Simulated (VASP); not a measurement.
These are PBE GGA, VASP's PBE PAW potentials (set 64) (plane waves; VASP) values and carry that method's errors.

Input for VASP

File KPOINTS:
```
K-points
0
Gamma
  1 1 1
0 0 0
```

File POSCAR:
```
CuGa31As32
1.0
 11.5222104216   0.0000000000   0.0000000000
  0.0000000000  11.5222104216   0.0000000000
  0.0000000000   0.0000000000  11.5222104216
Ga As Cu
31 32 1
Cart
  5.7611052108   0.0000000000   0.0000000000
  8.6416578162   2.8805526054   0.0000000000
  8.6416578162   0.0000000000   2.8805526054
  0.0000000000   0.0000000000   0.0000000000
  2.8805526054   2.8805526054   0.0000000000
  5.7611052108   5.7611052108   0.0000000000
  8.6416578162   8.6416578162   0.0000000000
  2.8805526054   0.0000000000   2.8805526054
  5.7611052108   2.8805526054   2.8805526054
  8.6416578162   5.7611052108   2.8805526054
  5.7611052108   0.0000000000   5.7611052108
  8.6416578162   2.8805526054   5.7611052108
  8.6416578162   0.0000000000   8.6416578162
  0.0000000000   5.7611052108   0.0000000000
  2.8805526054   8.6416578162   0.0000000000
  0.0000000000   2.8805526054   2.8805526054
  2.8805526054   5.7611052108   2.8805526054
  5.7611052108   8.6416578162   2.8805526054
  0.0000000000   0.0000000000   5.7611052108
  2.8805526054   2.8805526054   5.7611052108
  8.6416578162   8.6416578162   5.7611052108
  2.8805526054   0.0000000000   8.6416578162
  5.7611052108   2.8805526054   8.6416578162
  8.6416578162   5.7611052108   8.6416578162
  0.0000000000   8.6416578162   2.8805526054
  0.0000000000   5.7611052108   5.7611052108
  2.8805526054   8.6416578162   5.7611052108
  0.0000000000   2.8805526054   8.6416578162
  2.8805526054   5.7611052108   8.6416578162
  5.7611052108   8.6416578162   8.6416578162
  0.0000000000   8.6416578162   8.6416578162
  7.2013815135   1.4402763027   1.4402763027
 10.0819341189   4.3208289081   1.4402763027
 10.0819341189   1.4402763027   4.3208289081
  1.4402763027   1.4402763027   1.4402763027
  4.3208289081   4.3208289081   1.4402763027
  7.2013815135   7.2013815135   1.4402763027
 10.0819341189  10.0819341189   1.4402763027
  4.3208289081   1.4402763027   4.3208289081
  7.2061401864   4.3684732482   4.3613409999
 10.0819341189   7.2013815135   4.3208289081
  7.2013815135   1.4402763027   7.2013815135
 10.0819341189   4.3208289081   7.2013815135
 10.0819341189   1.4402763027  10.0819341189
  1.4402763027   7.2013815135   1.4402763027
  4.3208289081  10.0819341189   1.4402763027
  1.4402763027   4.3208289081   4.3208289081
  4.3316136971   7.2208425269   4.3249423372
  7.2013815135  10.0819341189   4.3208289081
  1.4402763027   1.4402763027   7.2013815135
  4.3332037621   4.3685884703   7.2182615518
  7.1771157384   7.1596250229   7.2191141953
 10.0819341189  10.0819341189   7.2013815135
  4.3208289081   1.4402763027  10.0819341189
  7.2013815135   4.3208289081  10.0819341189
 10.0819341189   7.2013815135  10.0819341189
  1.4402763027  10.0819341189   4.3208289081
  1.4402763027   7.2013815135   7.2013815135
  4.3208289081  10.0819341189   7.2013815135
  1.4402763027   4.3208289081  10.0819341189
  4.3208289081   7.2013815135  10.0819341189
  7.2013815135  10.0819341189  10.0819341189
  1.4402763027  10.0819341189  10.0819341189
  5.7556897719   5.7330140618   5.8004305150
```

### INCAR
```
SYSTEM = CuGa31As32
PREC = Normal
ENCUT = 400
EDIFF = 1E-5
NELM = 100
ALGO = Fast
LREAL = Auto
LASPH = .TRUE.
ISMEAR = 0
SIGMA = 0.05
GGA = PE
LMAXMIX = 4
LWAVE = .TRUE.
LCHARG = .FALSE.
NELMIN = 4
ISYM = 0
NELECT = 266.0
IBRION = 2
ISIF = 2
NSW = 60
EDIFFG = -0.03
```

POTCAR, in this order: Ga As Cu (PBE.64 set). Program: vasp_gam.

Output of the run:

OUTCAR:
```
 ion  position               nearest neighbor table
   1  0.500  0.000  0.000-  32 2.49  46 2.49  54 2.49  62 2.49
   2  0.750  0.250  0.000-  32 2.49  33 2.49  44 2.49  55 2.49
   3  0.750  0.000  0.250-  32 2.49  34 2.49  38 2.49  49 2.49
   4  0.000  0.000  0.000-  35 2.49  38 2.49  44 2.49  63 2.49
   5  0.250  0.250  0.000-  35 2.49  36 2.49  54 2.49  60 2.49
   6  0.500  0.500  0.000-  36 2.49  37 2.49  55 2.49  61 2.49
   7  0.750  0.750  0.000-  37 2.49  38 2.49  56 2.49  62 2.49
   8  0.250  0.000  0.250-  35 2.49  39 2.49  46 2.49  57 2.49
   9  0.500  0.250  0.250-  32 2.49  36 2.49  39 2.49  40 2.55
  10  0.750  0.500  0.250-  40 2.49  37 2.49  33 2.49  41 2.49
  11  0.500  0.000  0.500-  39 2.49  42 2.49  49 2.49  59 2.49
  12  0.750  0.250  0.500-  34 2.49  42 2.49  43 2.49  40 2.50
  13  0.750  0.000  0.750-  42 2.49  44 2.49  53 2.49  62 2.49
  14  0.000  0.500  0.000-  33 2.49  45 2.49  56 2.49  60 2.49
  15  0.250  0.750  0.000-  45 2.49  46 2.49  61 2.49  63 2.49
  16  0.000  0.250  0.250-  33 2.49  34 2.49  35 2.49  47 2.49
  17  0.250  0.500  0.250-  36 2.49  45 2.49  47 2.49  48 2.51
  18  0.500  0.750  0.250-  48 2.48  46 2.49  37 2.49  49 2.49
  19  0.000  0.000  0.500-  34 2.49  50 2.49  53 2.49  57 2.49
  20  0.250  0.250  0.500-  39 2.49  47 2.49  50 2.49  51 2.54
  21  0.750  0.750  0.500-  41 2.49  49 2.49  53 2.49  52 2.54
  22  0.250  0.000  0.750-  50 2.49  54 2.49  59 2.49  63 2.49
  23  0.500  0.250  0.750-  42 2.49  54 2.49  55 2.49  51 2.51
  24  0.750  0.500  0.750-  52 2.47  43 2.49  55 2.49  56 2.49
  25  0.000  0.750  0.250-  38 2.49  41 2.49  45 2.49  57 2.49
  26  0.000  0.500  0.500-  41 2.49  43 2.49  47 2.49  58 2.49
  27  0.250  0.750  0.500-  48 2.49  57 2.49  58 2.49  59 2.49
  28  0.000  0.250  0.750-  43 2.49  44 2.49  50 2.49  60 2.49
  29  0.250  0.500  0.750-  51 2.46  58 2.49  60 2.49  61 2.49
  30  0.500  0.750  0.750-  59 2.49  61 2.49  62 2.49  52 2.50
  31  0.000  0.750  0.750-  53 2.49  56 2.49  58 2.49  63 2.49
  32  0.625  0.125  0.125-   1 2.49   2 2.49   3 2.49   9 2.49
  33  0.875  0.375  0.125-   2 2.49  10 2.49  14 2.49  16 2.49
  34  0.875  0.125  0.375-   3 2.49  12 2.49  16 2.49  19 2.49
  35  0.125  0.125  0.125-   4 2.49   5 2.49   8 2.49  16 2.49
  36  0.375  0.375  0.125-   5 2.49   6 2.49   9 2.49  17 2.49
  37  0.625  0.625  0.125-   6 2.49   7 2.49  10 2.49  18 2.49
  38  0.875  0.875  0.125-   3 2.49   4 2.49   7 2.49  25 2.49
  39  0.375  0.125  0.375-   8 2.49   9 2.49  11 2.49  20 2.49
  40  0.625  0.379  0.379-  64 2.46  10 2.49  12 2.50   9 2.55
  41  0.875  0.625  0.375-  10 2.49  21 2.49  25 2.49  26 2.49
  42  0.625  0.125  0.625-  11 2.49  12 2.49  13 2.49  23 2.49
  43  0.875  0.375  0.625-  12 2.49  24 2.49  26 2.49  28 2.49
  44  0.875  0.125  0.875-   2 2.49   4 2.49  13 2.49  28 2.49
  45  0.125  0.625  0.125-  14 2.49  15 2.49  17 2.49  25 2.49
  46  0.375  0.875  0.125-   1 2.49   8 2.49  15 2.49  18 2.49
  47  0.125  0.375  0.375-  16 2.49  17 2.49  20 2.49  26 2.49
  48  0.376  0.627  0.375-  18 2.48  27 2.49  17 2.51  64 2.53
  49  0.625  0.875  0.375-   3 2.49  11 2.49  18 2.49  21 2.49
  50  0.125  0.125  0.625-  19 2.49  20 2.49  22 2.49  28 2.49
  51  0.376  0.379  0.626-  64 2.43  29 2.46  23 2.51  20 2.54
  52  0.623  0.621  0.627-  64 2.46  24 2.47  30 2.50  21 2.54
  53  0.875  0.875  0.625-  13 2.49  19 2.49  21 2.49  31 2.49
  54  0.375  0.125  0.875-   1 2.49   5 2.49  22 2.49  23 2.49
  55  0.625  0.375  0.875-   2 2.49   6 2.49  23 2.49  24 2.49
  56  0.875  0.625  0.875-   7 2.49  14 2.49  24 2.49  31 2.49
  57  0.125  0.875  0.375-   8 2.49  19 2.49  25 2.49  27 2.49
  58  0.125  0.625  0.625-  26 2.49  27 2.49  29 2.49  31 2.49
  59  0.375  0.875  0.625-  11 2.49  22 2.49  27 2.49  30 2.49
  60  0.125  0.375  0.875-   5 2.49  14 2.49  28 2.49  29 2.49
  61  0.375  0.625  0.875-   6 2.49  15 2.49  29 2.49  30 2.49
  62  0.625  0.875  0.875-   1 2.49   7 2.49  13 2.49  30 2.49
  63  0.125  0.875  0.875-   4 2.49  15 2.49  22 2.49  31 2.49
  64  0.500  0.498  0.503-  51 2.43  40 2.46  52 2.46  48 2.53
 Subroutine IBZKPT returns following result:
 Found      1 irreducible k-points:

 Following reciprocal coordinates:
            Coordinates               Weight
  0.000000  0.000000  0.000000      1.000000
   k-points           NKPTS =      1   k-points in BZ     NKDIM =      1   number of bands    NBANDS=    166
   number of dos      NEDOS =    301   number of ions     NIONS =     64
   total plane-waves  NPLWV = 175616
   dimension x,y,z NGX =    56 NGY =   56 NGZ =   56
...
```

**OSZICAR**
```
...
RMM:   2    -0.253425466811E+03   -0.89133E-02   -0.11126E-01   392   0.750E-01    0.232E-01
RMM:   3    -0.253427821540E+03   -0.23547E-02   -0.22874E-02   419   0.424E-01    0.329E-01
RMM:   4    -0.253426762307E+03    0.10592E-02   -0.57392E-03   397   0.226E-01    0.986E-02
RMM:   5    -0.253426745664E+03    0.16644E-04   -0.17533E-03   389   0.766E-02    0.435E-02
RMM:   6    -0.253426776764E+03   -0.31100E-04   -0.40932E-04   376   0.342E-02    0.176E-02
RMM:   7    -0.253426779925E+03   -0.31607E-05   -0.61638E-05   243   0.204E-02
   3 F= -.25342678E+03 E0= -.25338246E+03  d E =-.116801E+00
       N       E                     dE             d eps       ncg     rms          rms(c)
DAV:   1    -0.253426948973E+03   -0.17221E-03   -0.45141E-02   392   0.385E-01    0.726E-02
RMM:   2    -0.253427159881E+03   -0.21091E-03   -0.24592E-03   385   0.127E-01    0.576E-02
RMM:   3    -0.253427189749E+03   -0.29868E-04   -0.61398E-04   366   0.765E-02    0.485E-02
RMM:   4    -0.253427170280E+03    0.19469E-04   -0.14710E-04   267   0.392E-02    0.133E-02
RMM:   5    -0.253427173620E+03   -0.33401E-05   -0.66985E-05   250   0.175E-02
   4 F= -.25342717E+03 E0= -.25338274E+03  d E =-.117195E+00
       N       E                     dE             d eps       ncg     rms          rms(c)
DAV:   1    -0.253452917015E+03   -0.25747E-01   -0.18416E+00   338   0.250E+00    0.380E-01
RMM:   2    -0.253460582849E+03   -0.76658E-02   -0.91671E-02   392   0.686E-01    0.150E-01
RMM:   3    -0.253462192395E+03   -0.16095E-02   -0.15413E-02   421   0.292E-01    0.229E-01
RMM:   4    -0.253461891248E+03    0.30115E-03   -0.36280E-03   400   0.175E-01    0.945E-02
RMM:   5    -0.253461792273E+03    0.98974E-04   -0.85662E-04   353   0.506E-02    0.374E-02
RMM:   6    -0.253461808331E+03   -0.16058E-04   -0.28343E-04   358   0.280E-02    0.156E-02
RMM:   7    -0.253461805870E+03    0.24607E-05   -0.57901E-05   262   0.243E-02
   5 F= -.25346181E+03 E0= -.25341699E+03  d E =-.346323E-01
       N       E                     dE             d eps       ncg     rms          rms(c)
DAV:   1    -0.253465870181E+03   -0.40619E-02   -0.88206E-01   360   0.172E+00    0.262E-01
RMM:   2    -0.253469568580E+03   -0.36984E-02   -0.44044E-02   390   0.482E-01    0.103E-01
RMM:   3    -0.253470312987E+03   -0.74441E-03   -0.76690E-03   419   0.192E-01    0.130E-01
RMM:   4    -0.253470243589E+03    0.69398E-04   -0.13211E-03   386   0.115E-01    0.718E-02
RMM:   5    -0.253470182508E+03    0.61081E-04   -0.39133E-04   358   0.446E-02    0.278E-02
RMM:   6    -0.253470190349E+03   -0.78416E-05   -0.15987E-04   332   0.235E-02    0.108E-02
RMM:   7    -0.253470189250E+03    0.10997E-05   -0.32212E-05   226   0.195E-02
   6 F= -.25347019E+03 E0= -.25342530E+03  d E =-.430156E-01
       N       E                     dE             d eps       ncg     rms          rms(c)
DAV:   1    -0.253470218290E+03   -0.27941E-04   -0.78308E-03   384   0.163E-01    0.249E-02
RMM:   2    -0.253470253336E+03   -0.35047E-04   -0.40119E-04   369   0.464E-02    0.984E-03
RMM:   3    -0.253470259378E+03   -0.60415E-05   -0.57968E-05   251   0.200E-02    0.106E-02
RMM:   4    -0.253470259737E+03   -0.35900E-06   -0.15631E-05   211   0.183E-02
   7 F= -.25347026E+03 E0= -.25342537E+03  d E =-.430861E-01
       N       E                     dE             d eps       ncg     rms          rms(c)
DAV:   1    -0.253474345974E+03   -0.40866E-02   -0.28401E-01   344   0.991E-01    0.191E-01
RMM:   2    -0.253475988178E+03   -0.16422E-02   -0.18851E-02   392   0.331E-01    0.119E-01
RMM:   3    -0.253476326241E+03   -0.33806E-03   -0.45199E-03   404   0.199E-01    0.150E-01
RMM:   4    -0.253476135630E+03    0.19061E-03   -0.11335E-03   371   0.986E-02    0.355E-02
RMM:   5    -0.253476126787E+03    0.88428E-05   -0.31424E-04   342   0.307E-02    0.138E-02
RMM:   6    -0.253476132073E+03   -0.52859E-05   -0.65063E-05   258   0.172E-02
   8 F= -.25347613E+03 E0= -.25343125E+03  d E =-.587234E-02
       N       E                     dE             d eps       ncg     rms          rms(c)
DAV:   1    -0.253476246079E+03   -0.11929E-03   -0.12355E-02   392   0.208E-01    0.414E-02
RMM:   2    -0.253476324102E+03   -0.78023E-04   -0.88521E-04   397   0.725E-02    0.282E-02
RMM:   3    -0.253476337676E+03   -0.13574E-04   -0.20853E-04   310   0.440E-02    0.315E-02
RMM:   4    -0.253476330920E+03    0.67563E-05   -0.66857E-05   231   0.294E-02
   9 F= -.25347633E+03 E0= -.25343146E+03  d E =-.607118E-02
       N       E                     dE             d eps       ncg     rms          rms(c)
DAV:   1    -0.253477437304E+03   -0.10996E-02   -0.38039E-02   344   0.375E-01    0.706E-02
RMM:   2    -0.253477590824E+03   -0.15352E-03   -0.21625E-03   391   0.107E-01    0.298E-02
RMM:   3    -0.253477636909E+03   -0.46085E-04   -0.43480E-04   390   0.589E-02    0.441E-02
RMM:   4    -0.253477618683E+03    0.18226E-04   -0.98965E-05   270   0.403E-02    0.138E-02
RMM:   5    -0.253477617290E+03    0.13936E-05   -0.31987E-05   222   0.152E-02
  10 F= -.25347762E+03 E0= -.25343272E+03  d E =-.128637E-02
       N       E                     dE             d eps       ncg     rms          rms(c)
DAV:   1    -0.253477812463E+03   -0.19378E-03   -0.21301E-02   368   0.281E-01    0.535E-02
RMM:   2    -0.253477899644E+03   -0.87182E-04   -0.12521E-03   396   0.809E-02    0.214E-02
RMM:   3    -0.253477922601E+03   -0.22957E-04   -0.22491E-04   364   0.406E-02    0.278E-02
RMM:   4    -0.253477916414E+03    0.61868E-05   -0.47027E-05   234   0.291E-02
  11 F= -.25347792E+03 E0= -.25343302E+03  d E =-.158549E-02
       N       E                     dE             d eps       ncg     rms          rms(c)
DAV:   1    -0.253478354525E+03   -0.43192E-03   -0.74759E-02   344   0.515E-01    0.816E-02
RMM:   2    -0.253478627204E+03   -0.27268E-03   -0.33783E-03   391   0.148E-01    0.405E-02
RMM:   3    -0.253478720001E+03   -0.92797E-04   -0.86596E-04   387   0.811E-02    0.632E-02
RMM:   4    -0.253478686022E+03    0.33979E-04   -0.22092E-04   291   0.476E-02    0.178E-02
RMM:   5    -0.253478684530E+03    0.14919E-05   -0.62071E-05   252   0.187E-02
  12 F= -.25347868E+03 E0= -.25343376E+03  d E =-.768116E-03
       N       E                     dE             d eps       ncg     rms          rms(c)
DAV:   1    -0.253478690484E+03   -0.44621E-05   -0.12146E-03   392   0.673E-02    0.112E-02
RMM:   2    -0.253478694675E+03   -0.41914E-05   -0.59481E-05   277   0.190E-02    0.514E-03
RMM:   3    -0.253478696401E+03   -0.17256E-05   -0.14593E-05   198   0.155E-02    0.831E-03
RMM:   4    -0.253478696229E+03    0.17206E-06   -0.59682E-06   184   0.106E-02
  13 F= -.25347870E+03 E0= -.25343377E+03  d E =-.779815E-03
       N       E                     dE             d eps       ncg     rms          rms(c)
DAV:   1    -0.253478801680E+03   -0.10528E-03   -0.55517E-02   344   0.425E-01    0.597E-02
RMM:   2    -0.253478930852E+03   -0.12917E-03   -0.17168E-03   396   0.105E-01    0.201E-02
RMM:   3    -0.253478958046E+03   -0.27195E-04   -0.31872E-04   367   0.391E-02    0.139E-02
RMM:   4    -0.253478959617E+03   -0.15702E-05   -0.34596E-05   237   0.233E-02
  14 F= -.25347896E+03 E0= -.25343403E+03  d E =-.263388E-03
       N       E                     dE             d eps       ncg     rms          rms(c)
DAV:   1    -0.253478979919E+03   -0.21872E-04   -0.31724E-03   368   0.111E-01    0.159E-02
RMM:   2    -0.253478989269E+03   -0.93509E-05   -0.11922E-04   325   0.251E-02    0.700E-03
RMM:   3    -0.253478992007E+03   -0.27376E-05   -0.22429E-05   197   0.170E-02    0.114E-02
RMM:   4    -0.253478990835E+03    0.11716E-05   -0.83895E-06   177   0.143E-02
  15 F= -.25347899E+03 E0= -.25343406E+03  d E =-.294606E-03
```

File OUTCAR:
```
------------------------ aborting loop because EDIFF is reached ----------------------------------------
  FORCE on cell =-STRESS in cart. coord.  units (eV):
  Direction    XX          YY          ZZ          XY          YZ          ZX
  --------------------------------------------------------------------------------------
  Total       24.7633530     24.6587917     24.7067519      0.0419078      0.0263282     -0.0109317
  in kB       25.9365749     25.8270598     25.8772923      0.0438933      0.0275755     -0.0114496
  external PRESSURE =      25.8803090 kB  Pullay stress =       0.0000000 kB
  volume of cell :     1529.70
      direct lattice vectors                 reciprocal lattice vectors
    11.522210422  0.000000000  0.000000000     0.086788903  0.000000000  0.000000000
     0.000000000 11.522210422  0.000000000     0.000000000  0.086788903  0.000000000
     0.000000000  0.000000000 11.522210422     0.000000000  0.000000000  0.086788903
  FREE ENERGIE OF THE ION-ELECTRON SYSTEM (eV)
  ---------------------------------------------------
  free  energy   TOTEN  =      -253.4789908353 eV

  energy  without entropy=     -253.3891265188  energy(sigma->0) =     -253.43405868

 reached required accuracy - stopping structural energy minimisation
```
(Selected blocks of OUTCAR.)

### CONTCAR
```
CuGa31As32
   1.00000000000000
    11.5222104216000005    0.0000000000000000    0.0000000000000000
     0.0000000000000000   11.5222104216000005    0.0000000000000000
     0.0000000000000000    0.0000000000000000   11.5222104216000005
  Ga              As              Cu
    31    32     1
Direct
     0.5000128939874664    0.0001084826603714    0.0002897896328667
     0.7493821663086246    0.2505185305241472    0.9994943507113517
     0.7493402001855946    0.9992124682882086    0.2508909683823464
     0.0000125214763091    0.9999957212401909    0.0000721056125511
     0.2507543252139289    0.2506404066278614    0.0009485883783550
     0.5000407991433787    0.5000652229623151    0.0001669452431937
     0.7492995877887444    0.7493878976791226    0.0007965839376930
     0.2507704504906063    0.0009431123588676    0.2508776172773323
     0.5028449079076865    0.2527192419322817    0.2527067240892648
     0.7477266347179972    0.4974310185100216    0.2524832594490443
     0.5000396663169832    0.0001224992716392    0.5001434900062615
     0.7477838065855751    0.2525264901170768    0.4974297693333962
     0.7491765099771545    0.0008776853257555    0.7493552867168062
     0.9998562806997930    0.5000123444849354    0.0003330368619139
     0.2506312569705108    0.7495371122505929    0.9995357298998085
     0.0008806992401044    0.2506641031400422    0.2508386021941214
     0.2523062537244690    0.5027342486066234    0.2523944172528395
     0.4973103269299041    0.7477022699735992    0.2524107294655585
     0.9998944784549118    0.0000127743835280    0.5000472105104952
     0.2521561799982552    0.2523698215694283    0.5028001583725470
     0.7477111136979702    0.7477165949774274    0.5027411811789336
     0.2507697082373922    0.9992217953722385    0.7493971715046351
     0.4973274147764156    0.2524885714300438    0.7479676801075605
     0.7476734619946319    0.5027164053093963    0.7478401294836411
     0.9992886358690019    0.7495257209864735    0.2508847177344758
     0.0000575333131886    0.5000778804171586    0.5001589280481509
     0.2523760768180334    0.7477304616431180    0.4973468829393970
     0.9993076321910859    0.2506166994199721    0.7494714015455448
     0.2522315636484590    0.4972817674526430    0.7478897194707030
     0.5026798447148775    0.7475658066714894    0.7478574653977842
     0.0006863808132671    0.7494084930130457    0.7493573729481332
     0.6250747183844753    0.1251177845338316    0.1253410860670378
     0.8749245928240604    0.3748435345410645    0.1252617749334822
     0.8749898568161032    0.1250785806444193    0.3749717373401080
     0.1251858283658420    0.1251512167992425    0.1252488449304557
     0.3754292767023960    0.3754316944134220    0.1260477298264187
     0.6246703435778252    0.6246957092839013    0.1259822447235269
     0.8748482167517080    0.8748739394029268    0.1252498351774108
     0.3754535076987937    0.1261448918741730    0.3755650693527001
     0.6207284585331461    0.3795755877663380    0.3797257071510609
     0.8741555051823702    0.6246999950206605    0.3754839912559623
     0.6245806487905984    0.1260931982014156    0.6247107049722581
     0.8742071822000629    0.3754389845185437    0.6248110620605416
     0.8748267157952179    0.1251226670375976    0.8749090960027927
     0.1249824387186911    0.6251869212506018    0.1251725121043316
     0.3749100845372919    0.8750884016745857    0.1252362700072905
     0.1259284792027596    0.3754483576074238    0.3754572903742320
     0.3791801263869756    0.6207597323305116    0.3792653946567190
     0.6245978787256654    0.8740949859182687    0.3755065295644066
     0.1250239976211018    0.1249746061194297    0.6251447558196889
     0.3789460707310696    0.3791954675235136    0.6210807541414928
     0.6207925550535511    0.6208495114112617    0.6209097556301194
     0.8748681784057452    0.8750313208199980    0.6251569202562098
     0.3749468751473608    0.1250504180346214    0.8750954952415276
     0.6247141843699688    0.3753972399840803    0.8742932032153730
     0.8749798980845171    0.6251134882754257    0.8750676203366585
     0.1250936877236554    0.8751141234054730    0.3750151135304456
     0.1259146788035025    0.6247200187268083    0.6247393197171253
     0.3754598204163190    0.8740970113777035    0.6247098746476180
     0.1249567481122810    0.3748719908774155    0.8752663662055540
     0.3752870723152697    0.6246760797129594    0.8743243570974567
     0.6250428242002369    0.8750587194512596    0.8750778999699870
     0.1251679534665678    0.8748685385245965    0.8748992615409512
     0.4996492841625603    0.5001106343369094    0.5006344084623546
```

The cell is charged, with a uniform compensating background. No correction is made for the charge's periodic images or for the reference of the potential, so the total energy and the pressure aren't those of an isolated defect, and the pressure doesn't measure real strain. The supercell is sampled at Γ alone, which is coarse: total energies, pressure and levels can be off, energies of defects by several tenths of an eV.

The cell is a supercell with a defect, built from GaAs (zinc blende): Cu_Ga, charge -2. The run is not spin-polarised, so no state with unpaired spins was tried. The charge -2 state isn't a clean closed shell here: four nearly degenerate levels at about 2.56 eV, just below the Fermi level (2.58 eV), are each filled with about 1.5 electrons, instead of three being full and one empty. The energy and the relaxed geometry belong to this smeared filling.
